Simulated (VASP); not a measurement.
Calculation: LDA (Ceperley-Alder, Perdew-Zunger), VASP's LDA PAW potentials (set 64) (plane waves; VASP 6.6.1).

VASP ran on this input.

**INCAR**
```
SYSTEM = Si
PREC = Accurate
ENCUT = 500
EDIFF = 1E-6
NELM = 100
ALGO = Normal
LREAL = .FALSE.
LASPH = .TRUE.
ISMEAR = 0
SIGMA = 0.05
LWAVE = .FALSE.
LCHARG = .FALSE.
IBRION = 2
ISIF = 3
NSW = 30
EDIFFG = -0.01
LATTICE_CONSTRAINTS = .FALSE. .FALSE. .TRUE.
```

File POSCAR:
```
Si
1
    5.3230123178     0.0000000000     0.0000000000
    0.0000000000     3.8285099448     0.0000000000
    0.0000000000     0.0000000000     3.8438239846
Si
4
Direct
  0.0000000000   0.0000000000   0.0000000000
  0.2500000000   0.0000000000   0.5000000000
  0.5000000000   0.5000000000   0.5000000000
  0.7500000000   0.5000000000   0.0000000000
```

**KPOINTS**
```
Automatic
0
gamma
 4 6 6
0 0 0
```

POTCAR, in this order: Si (LDA.64 set). Program: vasp_std.

What VASP printed:

File OSZICAR:
```
       N       E                     dE             d eps       ncg     rms          rms(c)
DAV:   1     0.282270363910E+02    0.28227E+02   -0.60116E+03  1152   0.104E+03
DAV:   2    -0.220125979969E+02   -0.50240E+02   -0.46184E+02  1588   0.140E+02
DAV:   3    -0.243304932857E+02   -0.23179E+01   -0.22837E+01  1484   0.294E+01
DAV:   4    -0.243704938681E+02   -0.40001E-01   -0.39928E-01  1404   0.475E+00
DAV:   5    -0.243714065628E+02   -0.91269E-03   -0.91186E-03  1472   0.658E-01    0.729E+00
DAV:   6    -0.239878560594E+02    0.38355E+00   -0.19769E-01  1280   0.244E+00    0.440E+00
DAV:   7    -0.238158265490E+02    0.17203E+00   -0.37678E-01  1348   0.338E+00    0.331E-01
DAV:   8    -0.238160140668E+02   -0.18752E-03   -0.23735E-02  1368   0.105E+00    0.873E-02
DAV:   9    -0.238159196024E+02    0.94464E-04   -0.82553E-04  1392   0.185E-01    0.797E-02
DAV:  10    -0.238159450028E+02   -0.25400E-04   -0.60224E-05  1364   0.552E-02    0.667E-02
DAV:  11    -0.238159448801E+02    0.12271E-06   -0.25991E-06  1200   0.121E-02
   1 F= -.23815945E+02 E0= -.23815945E+02  d E =-.238159E+02
       N       E                     dE             d eps       ncg     rms          rms(c)
DAV:   1    -0.238160521709E+02   -0.10717E-03   -0.10946E-02  1332   0.664E-01    0.678E-02
DAV:   2    -0.238160424641E+02    0.97068E-05   -0.65840E-04  1356   0.188E-01    0.314E-02
DAV:   3    -0.238160005864E+02    0.41878E-04   -0.54295E-05  1348   0.537E-02    0.102E-02
DAV:   4    -0.238159977713E+02    0.28150E-05   -0.21373E-05  1388   0.281E-02    0.484E-03
DAV:   5    -0.238159976942E+02    0.77166E-07   -0.12122E-06   760   0.862E-03
   2 F= -.23815998E+02 E0= -.23815998E+02  d E =-.528141E-04
       N       E                     dE             d eps       ncg     rms          rms(c)
DAV:   1    -0.238161028350E+02   -0.10506E-03   -0.21693E-03  1308   0.295E-01    0.300E-02
DAV:   2    -0.238161007223E+02    0.21127E-05   -0.13116E-04  1360   0.841E-02    0.145E-02
DAV:   3    -0.238160922702E+02    0.84521E-05   -0.10864E-05  1312   0.241E-02    0.480E-03
DAV:   4    -0.238160916826E+02    0.58765E-06   -0.43260E-06  1168   0.126E-02
   3 F= -.23816092E+02 E0= -.23816092E+02  d E =-.146802E-03
```

**OUTCAR**
```
------------------------ aborting loop because EDIFF is reached ----------------------------------------
  FORCE on cell =-STRESS in cart. coord.  units (eV):
  Direction    XX          YY          ZZ          XY          YZ          ZX
  --------------------------------------------------------------------------------------
  Total        0.8393445      0.2518519      0.0093735      0.0000000      0.0000000      0.0000000
  in kB       17.1819470      5.1555772      0.1918809      0.0000000      0.0000000      0.0000000
  external PRESSURE =       7.5098017 kB  Pullay stress =       0.0000000 kB
  volume of cell :       78.27
      direct lattice vectors                 reciprocal lattice vectors
     5.323012318  0.000000000  0.000000000     0.187863552  0.000000000  0.000000000
     0.000000000  3.828509945  0.000000000     0.000000000  0.261198224  0.000000000
     0.000000000  0.000000000  3.840530616     0.000000000  0.000000000  0.260380687
 POSITION                                       TOTAL-FORCE (eV/Angst)
 -----------------------------------------------------------------------------------
      0.00111      0.00000      0.00000         0.002432      0.000000      0.000000
      1.32964      0.00000      1.92027        -0.002432      0.000000      0.000000
      2.66261      1.91425      1.92027         0.002432     -0.000000      0.000000
      3.99115      1.91425      0.00000        -0.002432     -0.000000      0.000000
 -----------------------------------------------------------------------------------
    total drift:                               -0.000000     -0.000000      0.000000
  FREE ENERGIE OF THE ION-ELECTRON SYSTEM (eV)
  ---------------------------------------------------
  free  energy   TOTEN  =       -23.8160916826 eV

  energy  without entropy=      -23.8160914501  energy(sigma->0) =      -23.81609157

 reached required accuracy - stopping structural energy minimisation
```
(Selected blocks of OUTCAR.)

**CONTCAR**
```
Si
   1.00000000000000
     5.3230123177999999    0.0000000000000000    0.0000000000000000
     0.0000000000000000    3.8285099448000000    0.0000000000000000
     0.0000000000000000    0.0000000000000000    3.8405306158472836
  Si
     4
Direct
     0.0002082025303595    0.0000000000000000    0.0000000000000000
     0.2497917974696406    0.0000000000000000    0.5000000000000000
     0.5002082025303595    0.5000000000000000    0.5000000000000000
     0.7497917974696405    0.5000000000000000    0.0000000000000000
```

File OUTCAR:
```
 val. band max:        6.0943899410   @ k =   0.0000   0.0000   0.0000

 cond. band min:       6.3731870042   @ k =   0.2500   0.0000   0.0000


 Fermi energy:         6.2308505409

 k-point     1 :       0.0000    0.0000    0.0000
  band No.  band energies     occupation
      1      -6.1066      2.00000
      2      -1.8097      2.00000
      3      -1.7970      2.00000
      4       2.9805      2.00000
      5       3.0213      2.00000
      6       5.9534      2.00000
      7       5.9811      2.00000
      8       6.0944      1.99989
      9       6.4451      0.00000
     10       6.4917      0.00000
     11       8.4977      0.00000
     12       8.5480      0.00000

 k-point     2 :       0.2500    0.0000    0.0000
  band No.  band energies     occupation
      1      -5.8221      2.00000
      2      -3.6147      2.00000
      3       0.3212      2.00000
      4       3.2361      2.00000
      5       3.2763      2.00000
      6       4.7592      2.00000
      7       5.1096      2.00000
      8       5.1433      2.00000
      9       6.3732      0.00006
     10       7.3530      0.00000
     11       7.8866      0.00000
     12       9.7186      0.00000

 k-point     3 :       0.5000    0.0000    0.0000
  band No.  band energies     occupation
      1      -4.9793      2.00000
      2      -4.9793      2.00000
      3       2.5738      2.00000
      4       2.5738      2.00000
      5       3.9819      2.00000
      6       3.9819      2.00000
      7       4.0200      2.00000
      8       4.0200      2.00000
      9       6.9297      0.00000
     10       6.9297      0.00000
     11       9.0624      0.00000
     12       9.0624      0.00000

 k-point     4 :       0.0000    0.1667    0.0000
  band No.  band energies     occupation
      1      -5.8615      2.00000
      2      -1.9543      2.00000
      3      -1.5468      2.00000
      4       2.0199      2.00000
      5       3.1771      2.00000
      6       4.4099      2.00000
...
```

The compound is Si in the diamond structure. This is a bulk cell without vacuum, strained as in an epitaxial film: the edges of 5.323 and 3.829 Å were held fixed and only the third relaxed, so stress remains along the held ones. The band edges are read on the k-mesh, in the folded zone of this four-atom cell. Symmetry was kept, so distortions that lower it aren't found.
